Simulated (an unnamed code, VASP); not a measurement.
## Cross-check of Al16N15 between VASP and the unnamed code

Wanted: the spread between two codes on one cell, functional and k mesh. The cell is taken from a series of runs on this material, whose earlier steps may have relaxed or scaled it; both programs get it as it stands.

Main program and level: unnamed code; plane waves, with VASP 6.6.1 beside it; G0W0 gap at PBE.

## (1) Starting point

The cell holds 31 atoms: 16 Al and 15 N. Its edges and angles: a = 7.566 Å, b = 7.566 Å, c = 7.566 Å, α = 109.5°, β = 109.5°, γ = 109.5°. It derives from AlN. Nearest the centre at fractional (0.000, 0.750, 0.000): Al1 at 2.26 Å, Al4 at 2.26 Å, Al6 at 2.26 Å, Al13 at 2.26 Å, N21 at 3.10 Å, N20 at 3.10 Å, N31 at 3.10 Å, N22 at 3.10 Å. The cell carries charge +3.

Coordinates:

```xyz
31
Lattice="-4.3680 4.3680 -4.3680 4.3680 4.3680 4.3680 4.3680 -4.3680 -4.3680" Properties=species:S:1:pos:R:3 pbc="T T T"
Al    0.2136    0.2136    0.2136
Al    2.2123    2.2123   -0.0055
Al    4.3397    4.3397   -0.0055
Al    1.9704    1.9704   -4.1544
Al   -2.1557    4.3625   -2.1557
Al    4.5816    1.9704    1.9704
Al    2.1895   -0.0283   -2.1557
Al    4.3397    2.2123   -2.1785
Al   -0.0283    4.3625   -0.0283
Al   -2.1785    2.2123   -4.3963
Al    4.3625   -0.0283   -0.0283
Al    2.2123   -2.1785   -4.3963
Al    1.9704    4.5816    1.9704
Al   -0.0283    2.1895   -2.1557
Al    2.2123    4.3397   -2.1785
Al    4.3625   -2.1557   -2.1557
N     1.0969    1.0969   -1.1071
N     3.2760    3.2760   -1.0920
N     1.0871    1.0871   -5.4751
N     1.0969    7.6289    1.0969
N     3.2609    1.0871    1.0871
N     1.0969   -1.0769   -3.2809
N     3.2911    1.0871   -3.2711
N    -1.0920    3.2760   -1.0920
N     1.0969    5.4551   -1.0769
N     3.2760   -1.0920   -1.0920
N     5.4551    1.0969   -1.0769
N     1.0871    3.2609    1.0871
N    -1.0769    1.0969   -3.2809
N     1.0871    3.2911   -3.2711
N     7.6289    1.0969    1.0969
```

## (2) the unnamed code: G0W0 gap, PBE

The unnamed code runs on its PAW soft_1 files.

Quasiparticle shifts depend on high empty states and on the cores, so they are the hardest test of two PAW sets.

input.yaml reads:

```yaml
crystal:
  lattice:
    - [-4.3679871192, 4.3679871192, -4.3679871192]
    - [4.3679871192, 4.3679871192, 4.3679871192]
    - [4.3679871192, -4.3679871192, -4.3679871192]
  atoms:
    - { symbol: Al, position: [0.0, 0.0489003823, 0.0] }
    - { symbol: Al, position: [0.2538668518, 0.5064754886, 0.2538668518] }
    - { symbol: Al, position: [0.4973913632, -0.0064754886, 0.4973913632] }
    - { symbol: Al, position: [0.7010996177, 0.4510996177, 0.7010996177] }
    - { symbol: Al, position: [0.7461331482, 0.2526086368, 0.0] }
    - { symbol: Al, position: [0.0, 0.75, 0.2989003823] }
    - { symbol: Al, position: [0.2435245114, 0.2473913632, 0.4973913632] }
    - { symbol: Al, position: [0.5026086368, 0.75, 0.7461331482] }
    - { symbol: Al, position: [0.5026086368, 0.4961331482, 0.0] }
    - { symbol: Al, position: [0.7564754886, 0.0038668518, 0.2538668518] }
    - { symbol: Al, position: [0.0, 0.4961331482, 0.5026086368] }
    - { symbol: Al, position: [0.2538668518, 0.0038668518, 0.7564754886] }
    - { symbol: Al, position: [0.2989003823, 0.75, 0.0] }
    - { symbol: Al, position: [0.4973913632, 0.2473913632, 0.2435245114] }
    - { symbol: Al, position: [0.7461331482, 0.75, 0.5026086368] }
    - { symbol: Al, position: [0.0, 0.2526086368, 0.7461331482] }
    - { symbol: "N", position: [0.252284329, 0.2511154187, 0.252284329] }
    - { symbol: "N", position: [0.5, 0.75, 0.5] }
    - { symbol: "N", position: [0.7511689103, 0.2488845813, 0.7511689103] }
    - { symbol: "N", position: [0.747715671, -0.0011689103, 0.0] }
    - { symbol: "N", position: [0.0, 0.497715671, 0.2488310897] }
    - { symbol: "N", position: [0.252284329, 0.002284329, 0.5011154187] }
    - { symbol: "N", position: [0.4988845813, 0.5011689103, 0.7511689103] }
    - { symbol: "N", position: [0.5, 0.25, 0.0] }
    - { symbol: "N", position: [0.747715671, 0.75, 0.2488310897] }
    - { symbol: "N", position: [0.0, 0.25, 0.5] }
    - { symbol: "N", position: [0.2488310897, 0.75, 0.747715671] }
    - { symbol: "N", position: [0.2488310897, 0.497715671, 0.0] }
    - { symbol: "N", position: [0.5011154187, 0.002284329, 0.252284329] }
    - { symbol: "N", position: [0.7511689103, 0.5011689103, 0.4988845813] }
    - { symbol: "N", position: [0.0, -0.0011689103, 0.747715671] }
total_charge: 3
kpoints:
  mp_grid: { grid: [2, 2, 2] }
hamiltonian:
  xc: pbe
  pseudopotentials: { kind: paw, paw: { folder: soft_1 } }
scf:
  occupations: { method: fixed }
gw:
  n_empty_bands: 156
  ecut_chi: 50
  qp_bands: [v5, c5]
  qp_kpoints: band_edges
  screening: { model: contour_deformation }
```

Started as:

```bash
> dft run input.yaml --threads 4 --pin off --max-ram 17510MiB --backend cpu --events-out ev --progress --plain --runs-dir out
```

Numbers of over 12 decimals in the logs are rounded to 6 here.

The log of the run:

```text
Engine: dft, aarch64-unknown-linux-gnu
Pseudopotentials: kind: paw
Pseudopotential: Al, paw, valence charge 3, recommended cutoff 420 eV (normal), soft_1/Al.paw
Pseudopotential: N, paw, valence charge 5, recommended cutoff 420 eV (normal), soft_1/N.paw
Functional definition: PBE
  parameter kappa = 0.804
  parameter beta = 0.066725
  exchange = pbe_x(kappa = kappa, mu = beta*pi^2/3)
  correlation = pbe_c(beta = beta)
Crystal: 31 atoms, lattice volume = 333.353 Å³
Basis set: ecut = 420 eV, 6531 PW (Γ)
Bands: 91, of which v1, the nominal top of the filled ones, is band 60 counted from 1 (59 counted from 0)
Symmetry: 24 space group operations
Space group: I-43m (ITA 217), of the structure as read, at distance tolerance 6.9e-5 Å
k-points: 3 of 8
Non-local potential: Al, projectors of the file, l = 0: 2, l = 1: 2, l = 2: 1
Non-local potential: N, projectors of the file, l = 0: 2, l = 1: 2, l = 2: 1
PAW form: soft (Blöchl's): semilocal exchange-correlation on the pseudo side does not see the compensation charge
PAW one-centre angular grid: Al, 110 points (default); XC on 64 Gauss nodes
PAW one-centre angular grid: N, 110 points (default); XC on 64 Gauss nodes
Initial density: superposition of atomic densities (chi_scale 0.1, normalization cell, long waves kept (reshape's long-wave potential 0.09 eV rms))
Initial wavefunctions: pseudopotential atomic-orbital guess
Functional: x = pbe(κ = 0.804, μ = 0.219515), c = pbe(β = 0.066725)
SCF iter   1: F=—  HF=-14460.810868 eV  |F-HF|=—  |Δ(HF+E_count)|=         —  Δρ=1.70e-1  dr2=1.23e2  ethr=3.10e-3  ⟨swp⟩=4.3  Hψ=940  notcnv=0  defer=84
preconditioner: auto → Resta (q_TF=auto, 2.301 Å⁻¹)  ε∞=3.4  [insulator: Δε(μ)=5.331 eV  Ē_g=14.510 eV  n_scr=78 (ndim 8)  ℏωp=22.3 eV  f_vac=0.000  ε∞_Penn≈3.4]
SCF iter   2: F=—  HF=-14425.155651 eV  |F-HF|=—  |Δ(HF+E_count)|=    3.57e1  Δρ=5.08e-2  dr2=5.72e0  ethr=3.10e-3  ⟨swp⟩=3.3  Hψ=643  notcnv=0  defer=84
SCF iter   3: F=—  HF=-14423.995039 eV  |F-HF|=—  |Δ(HF+E_count)|=    1.16e0  Δρ=2.64e-2  dr2=1.77e0  ethr=3.10e-3  ⟨swp⟩=2.0  Hψ=327  notcnv=0  defer=82
SCF iter   4: F=—  HF=-14423.666090 eV  |F-HF|=—  |Δ(HF+E_count)|=   3.29e-1  Δρ=2.47e-3  dr2=1.91e-2  ethr=1.48e-3  ⟨swp⟩=3.0  Hψ=328  notcnv=0  defer=85
SCF iter   5: F=—  HF=-14423.674452 eV  |F-HF|=—  |Δ(HF+E_count)|=   8.36e-3  Δρ=1.90e-3  dr2=1.25e-2  ethr=1.59e-5  ⟨swp⟩=2.3  Hψ=415  notcnv=0  defer=85
SCF iter   6: F=—  HF=-14423.672502 eV  |F-HF|=—  |Δ(HF+E_count)|=   1.95e-3  Δρ=3.27e-4  dr2=4.97e-4  ethr=1.04e-5  ⟨swp⟩=2.0  Hψ=368  notcnv=0  defer=85
SCF iter   7: F=—  HF=-14423.672813 eV  |F-HF|=—  |Δ(HF+E_count)|=   3.11e-4  Δρ=6.74e-5  dr2=1.61e-5  ethr=4.14e-7  ⟨swp⟩=2.0  Hψ=415  notcnv=0  defer=82
SCF iter   8: F=—  HF=-14423.672834 eV  |F-HF|=—  |Δ(HF+E_count)|=   2.07e-5  Δρ=1.47e-5  dr2=1.16e-6  ethr=1.34e-8  ⟨swp⟩=2.0  Hψ=301  notcnv=0  defer=79
SCF iter   9: F=-14423.672835 eV  HF=-14423.672835 eV  |F-HF|=4.05e-8  |Δ(HF+E_count)|=   1.41e-6  Δρ=3.35e-6  dr2=4.73e-8  ethr=8.33e-11  ⟨swp⟩=17.7  Hψ=1703  notcnv=0
SCF 1 converged in 9 iterations: F = -14423.672835 eV  dr2 = 4.73e-8
  greatest PAW one-centre occupation: 0.791 electrons in one spin orbital (limit 2), on the N atom at site 28 (counted from 0), in its partial waves of l = 0
NSCF: frozen V_eff on 3 k-points
G₀W₀ screening: q 1/3
[... further progress lines ...]
NSCF: frozen V_eff on 1 k-points
SCF converged after 9 iterations
Free energy (F): -14423.672835 eV
Harris-Foulkes:  -14423.672835 eV  (|F-HF|=4.05e-8)
Internal energy: -14423.672835 eV  (E = F + TS)
E sigma→0 (E₀):  -14423.672835 eV
Fermi energy:    6.606089 eV
--- Per-component energies (eV) ---
  E_band       = 194.631335
  E_kinetic    = 2338.156255
  E_local      = -3512.751901  (includes V_loc(G=0)·N_el)
  E_nonlocal   = 677.208335
  E_hartree    = 1327.234940
  E_xc         = -1496.598055
  E_vxc        = -1598.791454  (∫ρ·V_xc dr)
  E_paw        = -9436.196059  (= ΣΔE_a)
  E_vpaw       = -363.675119  (= ΣTr[D̂ρ^β])
  E_aug_tail   = 0.012622  (compensation charges beyond the density's cutoff)
  E_ewald      = -4320.738972
  E_smearing   = -0.000000  (= −TS)
  E_closure    = 0.000000  (closes the sum)
  E_deformation_potential = 50.659697  (in the stress; not in F)
  Σ components = -14423.672835   (vs F -14423.672835, Δ=0.00e0)
--- Band table (eV) ---
  k-point 0: bands = [... 56 lower, 6.2867, 6.5409, 6.5409, 6.5409, 8.0138, 9.4948, 10.5906, 10.5906, ... 27 higher]
  k-point 1: bands = [... 56 lower, 5.9873, 6.0548, 6.3316, 6.6061, 8.7393, 11.0561, 11.4172, 11.4543, ... 27 higher]
  k-point 2: bands = [... 56 lower, 6.0522, 6.3067, 6.3067, 6.3067, 8.8041, 11.4652, 11.4652, 11.4652, ... 27 higher]
--- G₀W₀: contour deformation, 6 samples at zero and on the imaginary axis and 2 off it, 8 q-points, 156 empty bands' worth ---
  eigenvalues of the whole cell's RPA ε∞ on this k-mesh (on a slab, of 1 + 4πα/V) = 5.2317, 5.2317, 5.2317; static W/v taken at q = 0 is 0.191144
  bands read: the sum over 216 bands ends inside a degenerate multiplet in 1 slot, whose members it reads at an even weight; the widest, k=2: bands 216 to 217 (counted from 1) at 1/2 each
  gw.qp_kpoints: band_edges: 3 of 3 stored k-points solved, in 1 pass; an edge of the gap read off the rows below is read off those points alone
  `?` marks the rows in doubt; gw_qp.tsv's column doubts and the gw_qp event give each row's grounds
    ik  band        ε_KS         Σx   Σc(E_QP)       V_xc       Z   E_QP_lin       E_QP  E_QP is
     0    56      6.2867   -21.4420     4.0075   -17.3895  0.7560     6.2416     6.2417  root
     0    57      6.2867   -21.4420     4.0075   -17.3895  0.7560     6.2416     6.2417  root
     0    58      6.5409   -21.7472     4.1123   -17.6183  0.7588     6.5244     6.5244  root
     0    59      6.5409   -21.7472     4.1123   -17.6183  0.7588     6.5244     6.5244  root
     0    60      6.5409   -21.7472     4.1123   -17.6183  0.7588     6.5244     6.5244  root
     0    61      8.0138    -6.3701    -3.0853   -10.0607  0.7896     8.6299     8.6191  root
     0    62      9.4948    -7.1765    -3.4431   -11.5135  0.8021    10.4176    10.3886  root
     0    63     10.5906    -5.5592    -3.5190    -9.9383  0.8092    11.4768    11.4508  root
     0    64     10.5906    -5.5592    -3.5190    -9.9383  0.8092    11.4768    11.4508  root
     0    65     12.2543    -6.7413    -3.9727   -11.7526  0.7663    13.3547    13.2928  root
     1    56      5.9332   -21.1585     4.0826   -16.9388  0.7534     5.7956     5.7961  root
     1    57      5.9873   -21.6629     4.2473   -17.2674  0.7537     5.8384     5.8390  root
     1    58      6.0548   -21.2751     4.0452   -17.1269  0.7542     5.9515     5.9518  root
     1    59      6.3316   -21.5304     4.0745   -17.3998  0.7574     6.2754     6.2755  root
     1    60      6.6061   -21.8331     4.1011   -17.7353  0.7592     6.6093     6.6093  root
     1    61      8.7393    -7.5047    -2.8849   -11.1068  0.7756     9.4746     9.4565  root
     1    62     11.0561    -6.5207    -3.6043   -11.1254  0.7924    12.0969    12.0565  root
     1    63     11.4172    -7.6006    -3.6317   -12.3481  0.7901    12.5933    12.5330  root
     1    64     11.4543    -6.6446    -3.6301   -11.2865  0.7934    12.5162    12.4661  root
     1    65     11.7821    -8.5370    -3.6765   -13.3535  0.7863    12.9958    12.9222  root ?
     2    56      6.0522   -21.6750     4.2274   -17.3081  0.7549     5.9121     5.9126  root
     2    57      6.0522   -21.6750     4.2274   -17.3081  0.7549     5.9121     5.9126  root
     2    58      6.3067   -21.5621     4.0588   -17.4592  0.7559     6.2626     6.2626  root
     2    59      6.3067   -21.5621     4.0588   -17.4592  0.7559     6.2626     6.2626  root
     2    60      6.3067   -21.5621     4.0588   -17.4592  0.7559     6.2626     6.2626  root
     2    61      8.8041    -7.3114    -2.9795   -11.0206  0.7753     9.5529     9.5338  root
     2    62     11.4652    -6.8891    -3.5891   -11.4940  0.7925    12.5362    12.4810  root
     2    63     11.4652    -6.8891    -3.5891   -11.4940  0.7925    12.5362    12.4810  root
     2    64     11.4652    -6.8891    -3.5891   -11.4940  0.7925    12.5362    12.4810  root
     2    65     11.9707    -8.4091    -3.7077   -13.3186  0.7846    13.2639    13.1726  root ?
```

The job ended after 23 s (4 threads of Arm Neoverse V1, shared host; peak memory 1.1 GiB).

## (3) VASP: G0W0 gap, PBE

The same cell, functional and mesh now go to VASP, with its own data sets and cutoff.

Lines of VASP's logs that name or quote its potential files are left out.

INCAR reads:

```
SYSTEM = Al16N15
PREC = Accurate
ENCUT = 450
ISMEAR = 0
SIGMA = 0.01
LREAL = Auto
GGA = PE
NELECT = 120
NBANDS = 216
ALGO = EVGW0
NELMGW = 1
ENCUTGW = 50
NOMEGA = 64
PRECFOCK = Fast
NBANDSGW = 68
LWAVE = .FALSE.
LCHARG = .FALSE.
```

POSCAR reads:

```
Al16N15
1.0
   -4.3679871192      4.3679871192     -4.3679871192
    4.3679871192      4.3679871192      4.3679871192
    4.3679871192     -4.3679871192     -4.3679871192
Al N
16 15
Direct
    0.0000000000      0.0489003823      0.0000000000
    0.2538668518      0.5064754886      0.2538668518
    0.4973913632      0.9935245114      0.4973913632
    0.7010996177      0.4510996177      0.7010996177
    0.7461331482      0.2526086368      0.0000000000
    0.0000000000      0.7500000000      0.2989003823
    0.2435245114      0.2473913632      0.4973913632
    0.5026086368      0.7500000000      0.7461331482
    0.5026086368      0.4961331482      0.0000000000
    0.7564754886      0.0038668518      0.2538668518
    0.0000000000      0.4961331482      0.5026086368
    0.2538668518      0.0038668518      0.7564754886
    0.2989003823      0.7500000000      0.0000000000
    0.4973913632      0.2473913632      0.2435245114
    0.7461331482      0.7500000000      0.5026086368
    0.0000000000      0.2526086368      0.7461331482
    0.2522843290      0.2511154187      0.2522843290
    0.5000000000      0.7500000000      0.5000000000
    0.7511689103      0.2488845813      0.7511689103
    0.7477156710      0.9988310897      0.0000000000
    0.0000000000      0.4977156710      0.2488310897
    0.2522843290      0.0022843290      0.5011154187
    0.4988845813      0.5011689103      0.7511689103
    0.5000000000      0.2500000000      0.0000000000
    0.7477156710      0.7500000000      0.2488310897
    0.0000000000      0.2500000000      0.5000000000
    0.2488310897      0.7500000000      0.7477156710
    0.2488310897      0.4977156710      0.0000000000
    0.5011154187      0.0022843290      0.2522843290
    0.7511689103      0.5011689103      0.4988845813
    0.0000000000      0.9988310897      0.7477156710
```

KPOINTS reads:

```
Automatic mesh
0
Gamma
2 2 2
0 0 0
```

The projector-augmented-wave data sets are Al_GW and N_GW (PBE family, release 64).

Started as:

```bash
> export OMP_NUM_THREADS=3
> mpirun -np 1 vasp_std
```

The log of the run:

```text
[banner, memory and clock lines left out]
running    1 mpi-ranks, on    1 nodes
[...]
Offloading initialized ...    1 GPUs detected
[...]
|                                                                             |
|           W    W    AA    RRRRR   N    N  II  N    N   GGGG   !!!           |
|           W    W   A  A   R    R  NN   N  II  NN   N  G    G  !!!           |
|           W    W  A    A  R    R  N N  N  II  N N  N  G       !!!           |
|           W WW W  AAAAAA  RRRRR   N  N N  II  N  N N  G  GGG   !            |
|           WW  WW  A    A  R   R   N   NN  II  N   NN  G    G                |
|           W    W  A    A  R    R  N    N  II  N    N   GGGG   !!!           |
|                                                                             |
|     The default for ENCUTGWSOFT is different in this version of VASP.       |
|     please manually set ENCUTGWSOFT =50 in the INCAR file.                  |
|                                                                             |

[...]
94.765    0.000  116.589    0.000  151.883    0.000  218.502    0.000
 responsefunction array rank=     268
 LDA part: xc-table for (Slater+PW92), standard interpolation

 allocating  64 responsefunctions rank=   268
 shmem allocating  64 responsefunctions rank=   268
 response function shared by NCSHMEM nodes    1
 Doing            64  frequencies on each core in blocks of            64
NQ=   1    0.0000    0.0000    0.0000,
|.........|.........|.........|.........|.........|.........|.........|.........
 performed        237000 updates of chi_q(r,r)
 total number of BLAS operations        117.99 Gflops
NQ=   2    0.5000    0.0000    0.0000,
|.........|.........|.........|.........|.........|.........|.........|.........
 performed        563000 updates of chi_q(r,r)
 total number of BLAS operations        305.32 Gflops
NQ=   3    0.5000    0.5000    0.5000,
|.........|.........|.........|.........|.........|.........|.........|.........
 performed        800000 updates of chi_q(r,r)
 total number of BLAS operations        439.98 Gflops
 resolving degeneracies of screened two electron integrals

 calculate QP shifts <psi_nk| G(iteration)W_0 |psi_nk>: iteration 1
 entering main loop
[key lines of the parts left out:]
E-fermi :   5.3614
```

OUTCAR, selected parts (step 3):

```text
 QP shifts <psi_nk| G(iteration)W_0 |psi_nk>: iteration 1
 for sc-GW calculations column KS-energies equals QP-energies in previous step
 and V_xc(KS)=  KS-energies - (<T + V_ion + V_H > + <T+V_H+V_ion>^1  + <V_x>^1)
 k-point   1 :       0.0000    0.0000    0.0000
  band No.  KS-energies  QP-energies   sigma(KS)   V_xc(KS)     V^pw_x(r,r')   Z            occupation Imag(sigma)
    ...
     57       4.3387       4.3219     -16.3542     -16.3321     -20.3245       0.7578       2.0000       0.0953
     58       4.5964       4.6098     -16.6225     -16.6401     -20.7006       0.7607       2.0000       0.0946
     59       4.5964       4.6098     -16.6225     -16.6401     -20.7006       0.7607       2.0000       0.0946
     60       4.5964       4.6098     -16.6225     -16.6401     -20.7006       0.7607       2.0000       0.0946
     61       6.0608       6.6943      -8.2767      -9.0775      -5.3732       0.7910       0.0000      -0.0683
     62       7.5456       8.4867      -9.0663     -10.2363      -5.8797       0.8044       0.0000      -0.0685
     63       8.6379       9.5539      -7.9417      -9.0714      -4.6617       0.8108       0.0000      -0.0692
     64       8.6379       9.5539      -7.9417      -9.0714      -4.6617       0.8108       0.0000      -0.0692
    ...

[... 3 further parts left out ...]
[key lines of the parts left out:]
E-fermi :   5.3614
```

The cell is charged against a uniform background.

## (4) Side by side

Known differences besides the PAW data sets themselves: fixed occupations in the unnamed code, narrow Gaussian smearing in VASP; the cutoff is 420 eV in the unnamed code and 450 eV in VASP (PREC = Accurate, projectors in real space); VASP leaves aspherical gradient terms in its spheres out (LASPH is not set), the unnamed code keeps them; the unnamed code integrates over frequency by contour deformation, VASP on a grid of NOMEGA points. Total energies have different zeros and are not compared.

Compared:

```
                 quantity  unnamed  VASP  difference
G0W0 gap on the mesh (eV)    2.01  2.00       +0.01
    PBE gap under it (eV)    1.41  1.40       +0.01
```

## (5) Results

| Item | Value |
| --- | --- |
| difference in G0W0 gap on the mesh (G0W0 gap, PBE) | 0.013 eV |

The difference in G0W0 gap on the mesh is 0.013 eV (G0W0 gap, PBE), within the 0.15 eV picked in this series as the mark of a large difference. How closely two codes agree says nothing of how well the functional describes the real material.

[Lines on the potential files, build, host, timing and source positions are cut from VASP's logs without a mark.]

[Logs are printed without paths, hosts, clocks, repeated set-up lines and the standing remarks that a program may print on its own settings, such as how far it seeks lower states.]

[Hosts, paths, dates, database ids (printed as entryN), source tags and the programs' standing remarks are cut or masked in the printed files.]
